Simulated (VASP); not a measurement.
# BeCdO2 (Pna2_1) in VASP: single point with r2SCAN

Aim: the single point of BeCdO2 with r2SCAN.

Program: VASP 6.6.1. These are calculated values, not measurements. Logs are shortened: lines on timing, memory, paths and dates and some standing lists are left out, and cuts for length are marked.

## 1. Starting point

It takes space group Pna2_1 (No. 33, orthorhombic). Conventional cell: a = 5.298 Å, b = 6.477 Å, c = 5.082 Å, α = 90.00°, β = 90.00°, γ = 90.00°. Around Be (site symmetry 1) lie 4 O at 1.66 to 1.71 Å. Around Cd (site symmetry 1) lie 4 O at 2.23 to 2.26 Å. O (site symmetry 1) has 2 Be at 1.69 to 1.71 Å as nearest neighbours. Around O (site symmetry 1) lie 2 Be at 1.66 to 1.67 Å.

The cell was built by a generator and needn't be a form met in nature.

## 2. Single point, r2SCAN

Contents of INCAR:

```
SYSTEM = BeCdO2
  PREC = Accurate
  ENCUT = 520
  EDIFF = 1E-6
  ISMEAR = 0
  SIGMA = 0.03
  LREAL = .FALSE.
  LASPH = .TRUE.
  NELM = 150
  ALGO = Normal
  ISIF = 2
  LWAVE = .FALSE.
  LCHARG = .FALSE.
  METAGGA = R2SCAN
  LMIXTAU = .TRUE.
  NBANDS = 66
  KPAR = 4
```

Contents of KPOINTS:

```
regular mesh
0
G
  6 4 6
  0 0 0
```

Contents of POSCAR:

```
BeCdO2
1.0
    5.2982700000      0.0000000000      0.0000000000
    0.0000000000      6.4773400000      0.0000000000
    0.0000000000      0.0000000000      5.0816300000
Be Cd O
4 4 8
Direct
    0.4378150000      0.6249080000      0.5030960000
    0.9378150000      0.8750920000      0.5030960000
    0.5621850000      0.3750920000      0.0030960000
    0.0621850000      0.1249080000      0.0030960000
    0.9096590000      0.3780050000      0.4969190000
    0.5903410000      0.8780050000      0.9969190000
    0.4096590000      0.1219950000      0.4969190000
    0.0903410000      0.6219950000      0.9969190000
    0.1273340000      0.6722590000      0.4345710000
    0.5282180000      0.4247250000      0.3234990000
    0.6273340000      0.8277410000      0.4345710000
    0.0282180000      0.0752750000      0.3234990000
    0.8726660000      0.3277410000      0.9345710000
    0.4717820000      0.5752750000      0.8234990000
    0.3726660000      0.1722590000      0.9345710000
    0.9717820000      0.9247250000      0.8234990000
```

Potentials or basis: VASP PAW PBE potentials, release 64 (Be, Cd, O).

Command:

```console
> cat potpaw_PBE.64/Be/POTCAR potpaw_PBE.64/Cd/POTCAR potpaw_PBE.64/O/POTCAR > POTCAR
> mpirun -np 4 vasp_std > vasp.out
```

OUTCAR:

```text
SYSTEM = BeCdO2
   PREC = Accurate
   ENCUT = 520
   EDIFF = 1E-6
   ISMEAR = 0
   LREAL = .FALSE.
   LASPH = .TRUE.
   NELM = 150
   ISIF = 2
   METAGGA = R2SCAN

 ion  position               nearest neighbor table
   1  0.438  0.625  0.503-  10 1.66  14 1.67  11 1.69   9 1.71   5 2.97
   2  0.938  0.875  0.503-  12 1.66  16 1.67   9 1.69  11 1.71   7 2.97
   3  0.562  0.375  0.003-  14 1.66  10 1.67  15 1.69  13 1.71   8 2.97
   4  0.062  0.125  0.003-  16 1.66  12 1.67  13 1.69  15 1.71   6 2.97
   5  0.910  0.378  0.497-  10 2.23  12 2.24   9 2.25  13 2.26   1 2.97   7 3.13   7 3.13   8 3.14
                             8 3.14
   6  0.590  0.878  0.997-  16 2.23  14 2.24  15 2.25  11 2.26   4 2.97   8 3.13   8 3.13   7 3.14
                             7 3.14
   7  0.410  0.122  0.497-  12 2.23  10 2.24  11 2.25  15 2.26   2 2.97   5 3.13   5 3.13   6 3.14
                             6 3.14
   8  0.090  0.622  0.997-  14 2.23  16 2.24  13 2.25   9 2.26   3 2.97   6 3.13   6 3.13   5 3.14
                             5 3.14
   9  0.127  0.672  0.435-   2 1.69   1 1.71   5 2.25   8 2.26
  10  0.528  0.425  0.323-   1 1.66   3 1.67   5 2.23   7 2.24
  11  0.627  0.828  0.435-   1 1.69   2 1.71   7 2.25   6 2.26
  12  0.028  0.075  0.323-   2 1.66   4 1.67   7 2.23   5 2.24
  13  0.873  0.328  0.935-   4 1.69   3 1.71   8 2.25   5 2.26
  14  0.472  0.575  0.823-   3 1.66   1 1.67   8 2.23   6 2.24
  15  0.373  0.172  0.935-   3 1.69   4 1.71   6 2.25   7 2.26
  16  0.972  0.925  0.823-   4 1.66   2 1.67   6 2.23   8 2.24

  LATTYP: Found a simple orthorhombic cell.
 ALAT       =     5.0816300000
 B/A-ratio  =     1.0426319901
 C/A-ratio  =     1.2746579346

  Lattice vectors:

 A1 = (   0.0000000000,   0.0000000000,   5.0816300000)
 A2 = (   5.2982700000,   0.0000000000,   0.0000000000)
 A3 = (   0.0000000000,   6.4773400000,   0.0000000000)

Analysis of symmetry for initial positions (statically):
=====================================================================
 Subroutine PRICEL returns:
 Original cell was already a primitive cell.

 Routine SETGRP: Setting up the symmetry group for a
 simple orthorhombic supercell.

 Subroutine GETGRP returns: Found  4 space group operations
 (whereof  1 operations were pure point group operations)
 out of a pool of  8 trial point group operations.

The static configuration has the point symmetry C_1 .
 The point group associated with its full space group is C_2v.

Analysis of symmetry for dynamics (positions and initial velocities):
=====================================================================
 Subroutine PRICEL returns:
 Original cell was already a primitive cell.

 Routine SETGRP: Setting up the symmetry group for a
 simple orthorhombic supercell.

 Subroutine GETGRP returns: Found  4 space group operations
 (whereof  1 operations were pure point group operations)
 out of a pool of  8 trial point group operations.

The dynamic configuration has the point symmetry C_1 .
 The point group associated with its full space group is C_2v.

 Subroutine INISYM returns: Found  4 space group operations
 (whereof  1 operations are pure point group operations),
 and found     1 'primitive' translations

----------------------------------------------------------------------------------------

                                     Primitive cell

  volume of cell :     174.3949

  direct lattice vectors                    reciprocal lattice vectors
     5.298270000  0.000000000  0.000000000     0.188740853  0.000000000  0.000000000
     0.000000000  6.477340000  0.000000000     0.000000000  0.154384361  0.000000000
     0.000000000  0.000000000  5.081630000     0.000000000  0.000000000  0.196787251

  length of vectors
     5.298270000  6.477340000  5.081630000     0.188740853  0.154384361  0.196787251

  position of ions in fractional coordinates (direct lattice)
     0.437815000  0.624908000  0.503096000
     0.937815000  0.875092000  0.503096000
     0.562185000  0.375092000  0.003096000
     0.062185000  0.124908000  0.003096000
     0.909659000  0.378005000  0.496919000
     0.590341000  0.878005000  0.996919000
[... 8 lines left out ...]
     0.372666000  0.172259000  0.934571000
     0.971782000  0.924725000  0.823499000

  ion indices of the primitive-cell ions
   primitive index   ion index
                 1           1
                 2           2
                 3           3
                 4           4
                 5           5
                 6           6
[... 8 lines left out ...]
                15          15
                16          16

----------------------------------------------------------------------------------------

 KPOINTS: regular mesh

Automatic generation of k-mesh.
 Grid dimensions read from file:
 generate k-points for:    6    4    6

 Generating k-lattice:

  Cartesian coordinates                     Fractional coordinates (reciprocal lattice)
     0.031456809  0.000000000  0.000000000     0.166666667  0.000000000  0.000000000
     0.000000000  0.038596090  0.000000000     0.000000000  0.250000000  0.000000000
     0.000000000  0.000000000  0.032797875     0.000000000  0.000000000  0.166666667

  Length of vectors
     0.031456809  0.038596090  0.032797875

  Shift w.r.t. Gamma in fractional coordinates (k-lattice)
     0.000000000  0.000000000  0.000000000

 Subroutine IBZKPT returns following result:
 ===========================================

 Found     48 irreducible k-points:

 Following reciprocal coordinates:
            Coordinates               Weight
  0.000000  0.000000  0.000000      1.000000
  0.166667  0.000000  0.000000      2.000000
  0.333333  0.000000  0.000000      2.000000
  0.500000  0.000000  0.000000      1.000000
  0.000000  0.250000  0.000000      2.000000
  0.166667  0.250000  0.000000      4.000000
[... 16 lines left out ...]
  0.333333  0.500000  0.166667      4.000000
  0.500000  0.500000  0.166667      2.000000
 [... further k-points ...]
   k-points           NKPTS =     48   k-points in BZ     NKDIM =     48   number of bands    NBANDS=     66
   number of dos      NEDOS =    301   number of ions     NIONS =     16
   total plane-waves  NPLWV =  76800
   dimension x,y,z NGX =    40 NGY =   48 NGZ =   40
   dimension x,y,z NGXF=    80 NGYF=   96 NGZF=   80
   ions per type =               4   4   8
   NGX,Y,Z   is equivalent  to a cutoff of  12.55, 12.32, 13.09 a.u.
   NGXF,Y,Z  is equivalent  to a cutoff of  25.10, 24.64, 26.17 a.u.
 SYSTEM =  BeCdO2
   PREC   = accura    normal or accurate (medium, high low for compatibility)
   ISTART =      0    job   : 0-new  1-cont  2-samecut
   ICHARG =      2    charge: 1-file 2-atom 10-const
   ISPIN  =      1    spin polarized calculation?
   LNONCOLLINEAR =      F non collinear calculations
   LSORBIT =      F    spin-orbit coupling
   LASPH  =      T    aspherical Exc in radial PAW
   ENCUT  =  520.0 eV  38.22 Ry    6.18 a.u.   9.85 12.04  9.45*2*pi/ulx,y,z
   NELM   =    150;   NELMIN=  2; NELMDL= -5     # of ELM steps
   EDIFF  = 0.1E-05   stopping-criterion for ELM
   LREAL  =      F    real-space projection
   EDIFFG = 0.1E-04   stopping-criterion for IOM
   NSW    =      0    number of steps for IOM
   IBRION =     -1    ionic relax: 0-MD 1-quasi-New 2-CG
   NFREE  =      0    steps in history (QN), initial steepest desc. (CG)
   ISIF   =      2    stress and relaxation
   ISYM   =      2    0-nonsym 1-usesym 2-fastsym
   POTIM  = 0.5000    time-step for ionic-motion
   TEBEG  =    0.0;   TEEND  =   0.0 temperature during run
   PSTRESS=    0.0 pullay stress
   NELECT =     104.0000    total number of electrons
   NUPDOWN=      -1.0000    fix difference up-down
   EMIN   =  10.00;   EMAX   =-10.00  energy-range for DOS
   EFERMI =   0.00;   METHOD = LEGACY
   ISMEAR =     0;   SIGMA  =   0.03  broadening in eV -4-tet -1-fermi 0-gaus
   EFERMI_NEDOS =   21; number of points for ismear=-14 and -15
   IALGO  =     38    algorithm
   IMIX   =      4    mixing-type and parameters
     AMIX     =   0.40;   BMIX     =  1.00
     AMIX_MAG =   1.60;   BMIX_MAG =  1.00
  volume/ion in A,a.u.               =      10.90        73.55
  Fermi-wavevector in a.u.,A,eV,Ry     =   1.377975  2.603995 25.834948  1.898815
  Thomas-Fermi vector in A             =   2.503079
   LORBIT       =      0    0 simple, 1 ext, 2 COOP (PROOUT), +10 PAW based schemes
   METAGGA = R2SCAN    functional components
   LHFCALC =     F    Hartree Fock is set to
   AEXX    =    0.0000 exact exchange contribution
   IVDW    =     0    specifies the selected vdW correction
   LEPSILON=     F    determine dielectric tensor
   LRPA    =     F    only Hartree local field effects (RPA)
 non-spin polarized calculation
 Gauss-broadening in eV      SIGMA  =   0.03
  energy-cutoff  :      520.00
  volume of cell :      174.39
 maximum number of plane-waves:      4720
 NGX is ok and might be reduce to    40
   NGX = 19   NGY = 25   NGZ = 19

 number of electron     104.0000022 magnetization

 Free energy of the ion-electron system (eV)
  ---------------------------------------------------
  ext. energy  EPLUGINS =         0.00000000
  ---------------------------------------------------
  free energy    TOTEN  =      -177.90436093 eV

  energy without entropy =     -177.90436093  energy(sigma->0) =     -177.90436093

 E-fermi :   1.5464     XC(G=0): -11.5467

 val. band max:        1.3749635976   @ k =   0.0000   0.5000   0.5000
 cond. band min:       3.1596073335   @ k =   0.0000   0.0000   0.0000
 fundamental gap:      1.7846437360
 Fermi energy:         1.5463696187

 k-point     1 :       0.0000    0.0000    0.0000
  band No.  band energies     occupation
      1     -17.1575      2.00000
      2     -16.4836      2.00000
      3     -16.4037      2.00000
      4     -16.0119      2.00000
      5     -16.0021      2.00000
      6     -15.9835      2.00000
[... 56 lines left out ...]
     63      11.5038      0.00000
     64      13.3081      0.00000

 k-point     2 :       0.1667    0.0000    0.0000
  band No.  band energies     occupation
      1     -17.1150      2.00000
      2     -16.5298      2.00000
      3     -16.3783      2.00000
      4     -16.0436      2.00000
      5     -15.9957      2.00000
      6     -15.9726      2.00000
[... 1530 lines left out ...]
     63      12.7527      0.00000
     64      12.7668      0.00000

 [... further k-points ...]

 [bands above 64 left out]

------------------------ aborting loop because EDIFF is reached ----------------------------------------

  FORCE on cell =-STRESS in cart. coord.  units (eV):
  Direction    XX          YY          ZZ          XY          YZ          ZX
  --------------------------------------------------------------------------------------
  -------------------------------------------------------------------------------------
  Total       -4.3782012     -4.5983699     -4.8765013      0.0000000      0.0000000      0.0000000
  in kB      -40.2228163    -42.2455206    -44.8007316      0.0000000      0.0000000      0.0000000
  external PRESSURE =     -42.4230228 kB  Pullay stress =       0.0000000 kB

 VOLUME and BASIS-vectors are now :
 -----------------------------------------------------------------------------
  energy-cutoff  :      520.00
  volume of cell :      174.39
      direct lattice vectors                 reciprocal lattice vectors
     5.298270000  0.000000000  0.000000000     0.188740853  0.000000000  0.000000000
     0.000000000  6.477340000  0.000000000     0.000000000  0.154384361  0.000000000
     0.000000000  0.000000000  5.081630000     0.000000000  0.000000000  0.196787251

 POSITION                                       TOTAL-FORCE (eV/Angst)
 -----------------------------------------------------------------------------------
      2.31966      4.04774      2.55655         0.014545     -0.013296      0.004847
      4.96880      5.66827      2.55655         0.014545      0.013296      0.004847
      2.97861      2.42960      0.01573        -0.014545      0.013296      0.004847
      0.32947      0.80907      0.01573        -0.014545     -0.013296      0.004847
      4.81962      2.44847      2.52516        -0.034288      0.003842     -0.026329
      3.12779      5.68714      5.06597         0.034288      0.003842     -0.026329
[... 8 lines left out ...]
      1.97449      1.11578      4.74914         0.054868     -0.083584     -0.032397
      5.14876      5.98976      4.18472        -0.031634     -0.053291      0.053879
 -----------------------------------------------------------------------------------
    total drift:                               -0.000000      0.000000     -0.000171

  FREE ENERGIE OF THE ION-ELECTRON SYSTEM (eV)
  ---------------------------------------------------
  free  energy   TOTEN  =      -177.9043609292 eV

  energy  without entropy=     -177.9043609292  energy(sigma->0) =     -177.90436093
```

It took 7.8 min on 4 MPI ranks of Intel Xeon Platinum 8375C at 2.90GHz (Ice Lake), shared host; peak memory 0.58 GiB.

What came out:

```
Free energy            : -177.9044 eV
Pressure               : -4.2 GPa
Largest force          : 0.105 eV/Å
Band gap on the k mesh : 1.78 eV, indirect (least direct gap 2.00 eV)
```

Forces on the atoms (eV/Å):
```
Be   0.015 -0.013  0.005
Be   0.015  0.013  0.005
Be  -0.015  0.013  0.005
Be  -0.015 -0.013  0.005
Cd  -0.034  0.004 -0.026
Cd   0.034  0.004 -0.026
Cd  -0.034 -0.004 -0.026
Cd   0.034 -0.004 -0.026
O   -0.055 -0.084 -0.032
O    0.032 -0.053  0.054
O   -0.055  0.084 -0.032
O    0.032  0.053  0.054
O    0.055  0.084 -0.032
O   -0.032  0.053  0.054
O    0.055 -0.084 -0.032
O   -0.032 -0.053  0.054
```

Levels at points of the mesh, in eV from the valence-band top:
| k point | band 50 | band 51 | band 52 | band 53 | band 54 | band 55 |
| --- | --- | --- | --- | --- | --- | --- |
| (0.00, 0.00, 0.00) | -0.25 | -0.25 | -0.21 | 1.78 | 5.09 | 5.23 |
| (0.50, 0.00, 0.00) | -0.39 | -0.26 | -0.26 | 3.83 | 3.83 | 5.84 |
| (0.00, 0.50, 0.00) | -0.62 | -0.44 | -0.44 | 3.50 | 3.50 | 6.58 |
| (0.50, 0.50, 0.00) | -0.38 | -0.22 | -0.22 | 4.70 | 4.70 | 5.02 |
| (0.00, 0.00, 0.50) | -0.37 | -0.31 | -0.31 | 4.08 | 4.08 | 5.95 |
| (0.50, 0.00, 0.50) | -0.25 | -0.25 | -0.25 | 5.12 | 5.12 | 5.12 |
| (0.00, 0.50, 0.50) | -0.31 | 0.00 | 0.00 | 4.78 | 4.78 | 5.22 |
| (0.50, 0.50, 0.50) | -0.28 | -0.22 | -0.22 | 5.31 | 5.31 | 5.66 |

Caveat: the PAW data sets were made with another functional, which shifts forces and pressure a little. A k mesh can miss the band edges.
